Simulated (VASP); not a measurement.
These are LDA (Ceperley-Alder, Perdew-Zunger), VASP's LDA PAW potentials (set 64) (plane waves; VASP) values and carry that method's errors.

VASP ran on this input.

### POSCAR
```
SnSb
1
   -0.0000000000     3.0243728143     3.0243728143
    3.0243728143     0.0000000000     3.0243728143
    3.0243728143     3.0243728143     0.0000000000
Sn Sb
1 1
Direct
  0.5000000000   0.5000000000   0.5000000000
  0.0000000000   1.0000000000   0.0000000000
```

KPOINTS:
```
Regular mesh
0
Gamma
12 12 12
0 0 0
```

**INCAR**
```
! general
SYSTEM  = SnSb
PREC    = Accurate
ENCUT   = 400
LREAL   = .False.   ! projection in real space or not
LASPH   = .True.   ! aspherical one-centre terms

! electronic loop
EDIFF   = 1E-7
NELM    = 100   ! most electronic steps
ALGO    = Normal   ! blocked Davidson
LMAXMIX = 4

! smearing
ISMEAR  = -5

! ions
ISIF    = 2   ! forces and stress, cell fixed

! output
LWAVE   = .False.
LCHARG  = .True.
LORBIT  = 11   ! lm-projected
NEDOS   = 601   ! DOS grid
```

POTCAR, in this order: Sn_d Sb (LDA.64 set). Program: vasp_std.

For a metal the tetrahedron method with Blöchl corrections gives inexact stress and forces. Unless said otherwise, spin-orbit coupling is left out, though it shifts the bands of the heavy elements here.

Q: Estimate the energy per atom (σ→0), band gap (on the k-mesh).

A: 
```yaml
energy per atom (σ→0): -4.677 eV/atom
band gap (on the k-mesh): none (metal, semimetal or under 0.01 eV)
```

**OSZICAR**
```
...
DAV:  10    -0.935447782692E+01    0.28953E-04   -0.77760E-06  2354   0.371E-02    0.365E-03
DAV:  11    -0.935447468207E+01    0.31449E-05   -0.71965E-07  2226   0.746E-03    0.286E-03
DAV:  12    -0.935447932184E+01   -0.46398E-05   -0.96970E-08  1321   0.413E-03    0.556E-04
DAV:  13    -0.935447961467E+01   -0.29283E-06   -0.14189E-08  1126   0.110E-03    0.388E-04
DAV:  14    -0.935447916797E+01    0.44670E-06   -0.23611E-09  1061   0.597E-04    0.128E-04
DAV:  15    -0.935447884058E+01    0.32739E-06   -0.92953E-10  1056   0.371E-04    0.114E-05
DAV:  16    -0.935447885481E+01   -0.14235E-07   -0.29920E-10  1006   0.223E-04
   1 F= -.93544789E+01 E0= -.93544789E+01  d E =0.000000E+00
```

The structure comes from a computed database's SnSb entry (Fm-3m); how it stands against other phases isn't given here. It was relaxed first. The electron count is odd and the run is not spin-polarised, which forces a metal.
